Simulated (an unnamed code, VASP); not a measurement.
**TaSi2N4 (TaSi2N4 monolayer) in two plane-wave programs**

Aim: how closely do two programs agree when they are given the same cell, functional and k mesh? The cell is taken from a series of runs on this material, whose earlier steps may have relaxed, scaled, displaced or heated it; both programs get it as it stands.

Calculated with the unnamed code; plane waves, with VASP 6.6.1 beside it; PBE with D3(BJ).

## (1) Starting point

The cell holds 7 atoms: 4 N, 2 Si and 1 Ta. Cell: a = 2.951 Å, b = 2.951 Å, c = 25.022 Å, α = 90.0°, β = 90.0°, γ = 120.0°. Vacuum lies along c.

Structure file:

```cif
data_structure
_symmetry_space_group_name_H-M 'P 1'
_symmetry_Int_Tables_number 1
_cell_length_a 2.9506
_cell_length_b 2.9506
_cell_length_c 25.0215
_cell_angle_alpha 90.000
_cell_angle_beta 90.000
_cell_angle_gamma 120.000
_cell_volume 188.65
loop_
_atom_site_label
_atom_site_type_symbol
_atom_site_fract_x
_atom_site_fract_y
_atom_site_fract_z
_atom_site_occupancy
N1 N 0.00000 0.00000 0.35969 1
N2 N 0.33333 0.66667 0.44975 1
N3 N 0.33333 0.66667 0.55025 1
N4 N 0.00000 0.00000 0.64031 1
Si5 Si 0.33333 0.66667 0.37984 1
Si6 Si 0.33333 0.66667 0.62016 1
Ta7 Ta 0.00000 0.00000 0.50000 1
```

## (2) the unnamed code: single point, PBE with D3(BJ)

The unnamed code runs on its default PAW (the set named soft_2) files.

With cell and atoms fixed, the geometry can't cause a difference; cores, projectors, grids and the points listed under the comparison can.

The input, input.yaml:

```yaml
crystal:
  lattice:
    - [2.9505611541, 0.0, 0.0]
    - [-1.475280577, 2.5552609149, 0.0]
    - [0.0, 0.0, 25.0215092713]
  atoms:
    - { symbol: "N", position: [0.0, 0.0, 0.3596905328], spin: 0.01 }
    - { symbol: Si, position: [0.3333333333, 0.6666666667, 0.3798375388] }
    - { symbol: "N", position: [0.3333333333, 0.6666666667, 0.4497493179], spin: 0.01 }
    - { symbol: Ta, position: [0.0, 0.0, 0.5], spin: 0.23 }
    - { symbol: "N", position: [0.3333333333, 0.6666666667, 0.5502506821], spin: 0.01 }
    - { symbol: Si, position: [0.3333333333, 0.6666666667, 0.6201624612] }
    - { symbol: "N", position: [0.0, 0.0, 0.6403094672], spin: 0.01 }
magnetization:
  spin_polarized: true
kpoints:
  mp_grid: { grid: [18, 18, 1] }
  band_path:
    path: [[0, 0, 0], [0.5, 0, 0], [0.33333333, 0.33333333, 0], [0, 0, 0]]
    npoints: 16
hamiltonian:
  xc: pbe
  dispersion: d3bj
scf:
  occupations: { method: fermi_dirac, width: 0.02585 }
  convergence: { dr2_threshold: 1.0e-10 }
efield:
  axis: 3
  dipole_correction: true
  ramp_position: 0.97
  ramp_width: 0.06
  amplitude: 0
output:
  dos: { projected: true, e_range: [-6, 5] }
  write_potential: true
  write_density: true
  volumetric_format: npy
  elf: true
```

Launch:

```
$ dft run input.yaml --threads 2 --pin off --max-ram 3072MiB --backend cpu --events-out ev --progress --plain --runs-dir out
```

Numbers of over 12 decimals in the logs are rounded to 6 here.

Output:

```text
Engine: dft, aarch64-unknown-linux-gnu
Pseudopotentials: kind: paw
Pseudopotential: N, paw, valence charge 5, recommended cutoff 420 eV (normal), N.paw
Pseudopotential: Si, paw, valence charge 4, recommended cutoff 420 eV (normal), Si.paw
Pseudopotential: Ta, paw, valence charge 13, recommended cutoff 420 eV (normal), Ta.paw
Functional definition: PBE
  parameter kappa = 0.804
  parameter beta = 0.066725
  exchange = pbe_x(kappa = kappa, mu = beta*pi^2/3)
  correlation = pbe_c(beta = beta)
Crystal: 7 atoms, lattice volume = 188.649 Å³
Basis set: ecut = 420 eV, 3611 PW (Γ)
Bands: 28, of which v1, the nominal top of the filled ones, is band 21 counted from 1 (20 counted from 0)
Symmetry: 6 space group operations
k-points: 37 of 324 (time reversal used)
Non-local potential: N, projectors of the file, l = 0: 2, l = 1: 2, l = 2: 1
Non-local potential: Si, projectors of the file, l = 0: 2, l = 1: 2, l = 2: 2
Non-local potential: Ta, projectors of the file, l = 0: 3, l = 1: 2, l = 2: 2, l = 3: 1
PAW form: soft (Blöchl's): semilocal exchange-correlation on the pseudo side does not see the compensation charge
PAW one-centre angular grid: N, 110 points (default); XC on 64 Gauss nodes
PAW one-centre angular grid: Si, 110 points (default); XC on 64 Gauss nodes
PAW one-centre angular grid: Ta, 590 points (default); XC on 64 Gauss nodes
Initial density: superposition of atomic densities (neutral atoms: chi_scale 0, normalization atom)
Starting moments: Σ|m| = 0.27 μB on 5 of 7 sites
Initial wavefunctions: pseudopotential atomic-orbital guess
Functional: x = pbe(κ = 0.804, μ = 0.219515), c = pbe(β = 0.066725)
SCF iter   1: F=—  HF=-12720.786980 eV  |F-HF|=—  |Δ(HF+E_count)|=         —  Δρ=3.70e-2 (↑3.69e-2 ↓3.70e-2)  dr2=1.41e1  dr2_m=5.00e-3  M=0.078 μB ∫|m|=0.088 μB  β_m=0.42  ethr=3.10e-3  p=0.000 e·Å  D=3.36e-14 V/Å  ΔV_dip=-0.00 eV  dr2_dipole=4.36e-8  V_vac-E_F(+/−)=6.47/6.47 eV  ⟨swp⟩=9.9  Hψ=13557  notcnv=0
Mixer restart at iter 1: flushing history
efield: sawtooth ramp at fractional position 0.9700 (set: `efield.ramp_position`, or a place that a band, a saddle search or an elastic batch's reference lends), width 0.0600; the density the first Hamiltonian is built on has a dipole p = 0.000 e·Å; the dipole correction subtracts the counter field D = 3.36e-14 V/Å, which shifts the + side's vacuum level by -0.00 eV against the − side's; the planar-averaged density in the ramp window peaks in size at 3.0e-6 e/Å³
preconditioner: auto → LDOS  [metal: Δε(μ)=0.014 eV  Ē_g=12.445 eV  σ=0.026 eV  W_gap=0.13  n_scr=16 (ndim 8)  ℏωp=15.5 eV  f_vac=0.578  D(μ)=3.09/eV (n_scr^D=12)]
spin=Collinear: LDOS preconditioning applied to the charge; magnetization (m = ρ↑ − ρ↓) channel mixes plain (no charge-response kernel on spin).
SCF iter   2: F=—  HF=-12736.694145 eV  |F-HF|=—  |Δ(HF+E_count)|=    1.59e1  Δρ=1.72e-2 (↑1.71e-2 ↓1.72e-2)  dr2=2.73e0  dr2_m=1.67e-3  M=0.075 μB ∫|m|=0.078 μB  β_m=0.40  ethr=3.10e-3  p=-0.000 e·Å  D=-8.09e-8 V/Å  ΔV_dip=0.00 eV  dr2_dipole=6.46e-9  V_vac-E_F(+/−)=5.80/5.80 eV  ⟨swp⟩=3.9  Hψ=5584  notcnv=0  defer=141
density mixer auto → msr1: a metal under ldos (density of states about μ 0.73 of a free-electron gas's, 16 screened modes)
SCF iter   3: F=—  HF=-12747.198882 eV  |F-HF|=—  |Δ(HF+E_count)|=    1.05e1  Δρ=1.07e-2 (↑1.07e-2 ↓1.06e-2)  dr2=4.45e-1  dr2_m=1.65e-4  M=0.082 μB ∫|m|=0.084 μB  β_m=0.57  ethr=3.10e-3  p=-0.000 e·Å  D=-9.24e-6 V/Å  ΔV_dip=0.00 eV  dr2_dipole=1.67e-9  V_vac-E_F(+/−)=5.47/5.47 eV  ⟨swp⟩=3.8  Hψ=4844  notcnv=0  defer=141
SCF iter   4: F=—  HF=-12748.267857 eV  |F-HF|=—  |Δ(HF+E_count)|=    1.07e0  Δρ=3.51e-3 (↑3.51e-3 ↓3.44e-3)  dr2=4.49e-2  dr2_m=4.16e-5  M=0.097 μB ∫|m|=0.098 μB  β_m=0.66  ethr=1.09e-3  p=0.000 e·Å  D=1.02e-5 V/Å  ΔV_dip=-0.00 eV  dr2_dipole=1.24e-9  V_vac-E_F(+/−)=5.28/5.28 eV  ⟨swp⟩=3.2  Hψ=3888  notcnv=0  defer=144
SCF iter   5: F=—  HF=-12748.332066 eV  |F-HF|=—  |Δ(HF+E_count)|=   6.42e-2  Δρ=9.18e-4 (↑9.18e-4 ↓9.16e-4)  dr2=3.05e-3  dr2_m=1.02e-4  M=0.120 μB ∫|m|=0.121 μB  β_m=0.71  ethr=1.10e-4  p=-0.000 e·Å  D=-8.87e-6 V/Å  ΔV_dip=0.00 eV  dr2_dipole=3.09e-9  V_vac-E_F(+/−)=5.49/5.49 eV  ⟨swp⟩=4.3  Hψ=4130  notcnv=0  defer=144
SCF iter   6: F=—  HF=-12748.335088 eV  |F-HF|=—  |Δ(HF+E_count)|=   3.02e-3  Δρ=4.16e-4 (↑4.16e-4 ↓3.63e-4)  dr2=2.74e-4  dr2_m=1.65e-4  M=0.148 μB ∫|m|=0.149 μB  β_m=0.77  ethr=7.44e-6  p=-0.000 e·Å  D=-2.76e-6 V/Å  ΔV_dip=0.00 eV  dr2_dipole=5.32e-10  V_vac-E_F(+/−)=5.48/5.48 eV  ⟨swp⟩=2.7  Hψ=4532  notcnv=0  defer=144
SCF iter   7: F=—  HF=-12748.335791 eV  |F-HF|=—  |Δ(HF+E_count)|=   7.04e-4  Δρ=4.33e-4 (↑4.33e-4 ↓3.86e-4)  dr2=5.51e-5  dr2_m=2.75e-4  M=0.183 μB ∫|m|=0.184 μB  β_m=0.89  ethr=6.68e-7  p=-0.000 e·Å  D=-2.73e-6 V/Å  ΔV_dip=0.00 eV  dr2_dipole=1.84e-10  V_vac-E_F(+/−)=5.49/5.49 eV  ⟨swp⟩=2.5  Hψ=3869  notcnv=0  defer=144
[...]
SCF iter  15: F=-12748.349837 eV  HF=-12748.349840 eV  |F-HF|=3.02e-6  |Δ(HF+E_count)|=   3.93e-5  Δρ=1.06e-4 (↑1.06e-4 ↓9.88e-5)  dr2=4.27e-5  dr2_m=9.92e-6  M=0.742 μB ∫|m|=0.750 μB  β_m=0.89  ethr=1.10e-8  p=-0.000 e·Å  D=-2.47e-6 V/Å  ΔV_dip=0.00 eV  dr2_dipole=7.62e-11  V_vac-E_F(+/−)=5.29/5.29 eV  ⟨swp⟩=3.1  Hψ=4339  notcnv=0  defer=144
SCF iter  16: F=-12748.349850 eV  HF=-12748.349859 eV  |F-HF|=9.13e-6  |Δ(HF+E_count)|=   1.93e-5  Δρ=9.38e-5 (↑9.38e-5 ↓5.85e-5)  dr2=3.45e-5  dr2_m=5.31e-6  M=0.769 μB ∫|m|=0.777 μB  β_m=0.79  ethr=1.10e-8  p=0.000 e·Å  D=1.37e-6 V/Å  ΔV_dip=-0.00 eV  dr2_dipole=5.49e-13  V_vac-E_F(+/−)=5.27/5.27 eV  ⟨swp⟩=4.0  Hψ=5236  notcnv=0  defer=144
SCF iter  17: F=-12748.349873 eV  HF=-12748.349877 eV  |F-HF|=4.05e-6  |Δ(HF+E_count)|=   1.77e-5  Δρ=6.13e-5 (↑6.13e-5 ↓2.51e-5)  dr2=1.02e-5  dr2_m=2.18e-6  M=0.761 μB ∫|m|=0.769 μB  β_m=0.82  ethr=1.10e-8  p=-0.000 e·Å  D=-7.36e-7 V/Å  ΔV_dip=0.00 eV  dr2_dipole=1.92e-14  V_vac-E_F(+/−)=5.28/5.28 eV  ⟨swp⟩=3.0  Hψ=4007  notcnv=0  defer=144
SCF iter  18: F=-12748.349828 eV  HF=-12748.349821 eV  |F-HF|=6.94e-6  |Δ(HF+E_count)|=   5.61e-5  Δρ=1.07e-4 (↑1.07e-4 ↓1.02e-4)  dr2=2.47e-6  dr2_m=1.83e-5  M=0.734 μB ∫|m|=0.742 μB  β_m=0.82  ethr=1.10e-8  p=0.000 e·Å  D=1.84e-6 V/Å  ΔV_dip=-0.00 eV  dr2_dipole=1.52e-11  V_vac-E_F(+/−)=5.29/5.29 eV  ⟨swp⟩=3.9  Hψ=5136  notcnv=0  defer=144  recentre
SCF iter  19: F=-12748.349877 eV  HF=-12748.349875 eV  |F-HF|=2.43e-6  |Δ(HF+E_count)|=   5.40e-5  Δρ=1.65e-5 (↑1.61e-5 ↓1.65e-5)  dr2=8.10e-7  dr2_m=1.98e-7  M=0.757 μB ∫|m|=0.766 μB  β_m=0.84  ethr=6.02e-9  p=-0.000 e·Å  D=-2.21e-6 V/Å  ΔV_dip=0.00 eV  dr2_dipole=1.98e-12  V_vac-E_F(+/−)=5.28/5.28 eV  ⟨swp⟩=4.0  Hψ=5481  notcnv=0  defer=144
SCF iter  20: F=-12748.349877 eV  HF=-12748.349876 eV  |F-HF|=1.24e-6  |Δ(HF+E_count)|=   1.37e-6  Δρ=9.83e-6 (↑7.85e-6 ↓9.83e-6)  dr2=2.65e-7  dr2_m=3.98e-8  M=0.757 μB ∫|m|=0.765 μB  β_m=0.85  ethr=1.98e-9  p=0.000 e·Å  D=1.26e-6 V/Å  ΔV_dip=-0.00 eV  dr2_dipole=6.37e-12  V_vac-E_F(+/−)=5.28/5.28 eV  ⟨swp⟩=2.3  Hψ=3433  notcnv=0  defer=144
SCF iter  21: F=-12748.349878 eV  HF=-12748.349877 eV  |F-HF|=4.81e-7  |Δ(HF+E_count)|=   1.08e-6  Δρ=4.52e-6 (↑4.22e-6 ↓4.52e-6)  dr2=9.31e-8  dr2_m=1.31e-9  M=0.758 μB ∫|m|=0.767 μB  β_m=0.81  ethr=6.47e-10  p=-0.000 e·Å  D=-2.43e-7 V/Å  ΔV_dip=0.00 eV  dr2_dipole=6.45e-14  V_vac-E_F(+/−)=5.28/5.28 eV  ⟨swp⟩=2.6  Hψ=3890  notcnv=0  defer=144
SCF iter  22: F=-12748.349878 eV  HF=-12748.349878 eV  |F-HF|=7.17e-8  |Δ(HF+E_count)|=   4.79e-7  Δρ=2.55e-6 (↑2.55e-6 ↓2.10e-6)  dr2=8.31e-9  dr2_m=6.34e-9  M=0.759 μB ∫|m|=0.768 μB  β_m=0.86  ethr=2.27e-10  p=0.000 e·Å  D=2.24e-7 V/Å  ΔV_dip=-0.00 eV  dr2_dipole=1.77e-13  V_vac-E_F(+/−)=5.28/5.28 eV  ⟨swp⟩=2.9  Hψ=4095  notcnv=0  defer=144
SCF iter  23: F=-12748.349878 eV  HF=-12748.349878 eV  |F-HF|=7.14e-9  |Δ(HF+E_count)|=   7.30e-8  Δρ=6.70e-7 (↑4.67e-7 ↓6.70e-7)  dr2=7.21e-10  dr2_m=3.33e-10  M=0.759 μB ∫|m|=0.767 μB  β_m=0.87  ethr=2.03e-11  p=-0.000 e·Å  D=-1.41e-7 V/Å  ΔV_dip=0.00 eV  dr2_dipole=2.62e-14  V_vac-E_F(+/−)=5.28/5.28 eV  ⟨swp⟩=3.1  Hψ=4515  notcnv=0  defer=144
SCF iter  24: F=-12748.349878 eV  HF=-12748.349878 eV  |F-HF|=2.87e-10  |Δ(HF+E_count)|=   9.54e-9  Δρ=1.78e-7 (↑1.78e-7 ↓1.26e-7)  dr2=9.87e-11  dr2_m=1.23e-11  M=0.759 μB ∫|m|=0.767 μB  ethr=1.00e-12  p=0.000 e·Å  D=1.51e-7 V/Å  ΔV_dip=-0.00 eV  dr2_dipole=2.38e-14  V_vac-E_F(+/−)=5.28/5.28 eV  ⟨swp⟩=13.2  Hψ=13147  notcnv=0
SCF 1 converged in 24 iterations: F = -12748.349878 eV  dr2 = 9.87e-11
  greatest PAW one-centre occupation: 1.000 electrons in one spin orbital (limit 2), on the Ta atom at site 3 (counted from 0), in its partial waves of l = 0
at 7 of the mixer's solves, the last at iteration 16, it left a direction of its history that read negative out of its fit and stepped the other way along it
WARN: The output density's exchange-correlation potential varies sharply where the density is thin. Do not read a vacuum level from v_tot or v_xc, or from such a field of the output density. On a cell that repeats whose density bears no net charge and no dipole along the vacuum's axis use v_es (v_loc + v_h of the components); under efield.dipole_correction with no amplitude use v_es + v_field, which holds any externa [...]
NSCF: frozen V_eff on 49 k-points
efield: sawtooth ramp at fractional position 0.9700 (kept from the solve that this one continues, or follows in the run), width 0.0600; the density the first Hamiltonian is built on has a dipole p = 0.000 e·Å; the dipole correction subtracts the counter field D = 1.51e-7 V/Å, which shifts the + side's vacuum level by -0.00 eV against the − side's; the planar-averaged density in the ramp window peaks in size at 2.5e-6 e/Å³
SCF converged after 24 iterations
Magnetization: 0.7591 μB (20.8795 up, 20.1205 down)
Absolute magnetization: 0.7677 μB (∫|ρ↑−ρ↓|, with the PAW one-centre terms)
Spin contamination: 0.0026 ħ² per cell (⟨S²⟩ above its minimum at these occupations)
Per-site moments (μB) at R_I (Å): [(0.0080656, 0.732819), (0.00300181, 0.721586), (0.012724, 0.721586), (0.255663, 0.873377), (0.012724, 0.721586), (0.00300181, 0.721586), (0.00806561, 0.732819)]
Free energy (F): -12748.349878 eV
Harris-Foulkes:  -12748.349878 eV  (|F-HF|=2.87e-10)
Internal energy: -12748.344002 eV  (E = F + TS)
E sigma→0 (E₀):  -12748.346940 eV
Entropy (-TS):   -0.005876 eV (-0.839 meV/atom)
Fermi energy:    1.505904 eV
Dipole field:    D = 0.000000 V/Å  (p = 0.000000 e·Å, saw-weighted, corrected)
Work function:   Φ+ = 5.2807 eV   Φ− = 5.2807 eV
Levels:          The Fermi level and band energies are counted from a zero that moves with the ramp; work functions are not
--- Per-component energies (eV) ---
  E_band       = -531.284048
  E_kinetic    = 990.542458
  E_local      = -40512.948723  (includes V_loc(G=0)·N_el)
  E_nonlocal   = 244.573836
  E_hartree    = 19776.870335
  E_xc         = -574.674897
  E_vxc        = -610.511319  (∫ρ·V_xc dr)
  E_paw        = -9933.112581  (= ΣΔE_a)
  E_vpaw       = -196.681735  (= ΣTr[D̂ρ^β])
  E_aug_tail   = 0.000608  (compensation charges beyond the density's cutoff)
  E_efield     = 0.000000  (sawtooth field / dipole correction)
  E_vefield    = 0.000000  (∫n·V_field dr)
  E_ewald      = 17262.208483
  E_disp       = -1.803522  (pairwise vdW)
  E_smearing   = -0.005876  (= −TS)
  E_closure    = -0.000000  (closes the sum)
  Σ components = -12748.349878   (vs F -12748.349878, Δ=0.00e0)
--- Band table (eV; the first three rows and the last of 74) ---
  k-point 0 ↑: bands = [... 17 lower, -0.8375, -0.7478, -0.7478, 1.9908, 5.0919, 5.0919, 5.0993, 5.1025, ... 3 higher]
  k-point 1 ↑: bands = [... 17 lower, -0.9383, -0.8096, -0.6643, 1.9725, 4.7575, 5.1032, 5.1621, 5.5250, ... 3 higher]
  k-point 2 ↑: bands = [... 17 lower, -1.0913, -0.9797, -0.6279, 1.8295, 4.6141, 5.1416, 5.2509, 6.0018, ... 3 higher]
  k-point 36 ↓: bands = [... 17 lower, -2.5498, -0.6394, 0.1383, 2.3203, 5.1863, 5.5387, 6.8600, 7.2179, ... 3 higher]
```

The job ended after 2 min (2 threads of Arm Neoverse N1, shared host; peak memory 0.72 GiB).

(Continued in part 2 of 2.)

[Lines on the potential files, build, host, timing and source positions are cut from VASP's logs without a mark.]

[Logs are printed without paths, hosts, clocks, repeated set-up lines and the standing remarks that a program may print on its own settings, such as how far it seeks lower states.]

[Hosts, paths, dates, database ids (printed as entryN), source tags and the programs' standing remarks are cut or masked in the printed files.]

[VASP runs that did not converge can be left out without a line of their own.]
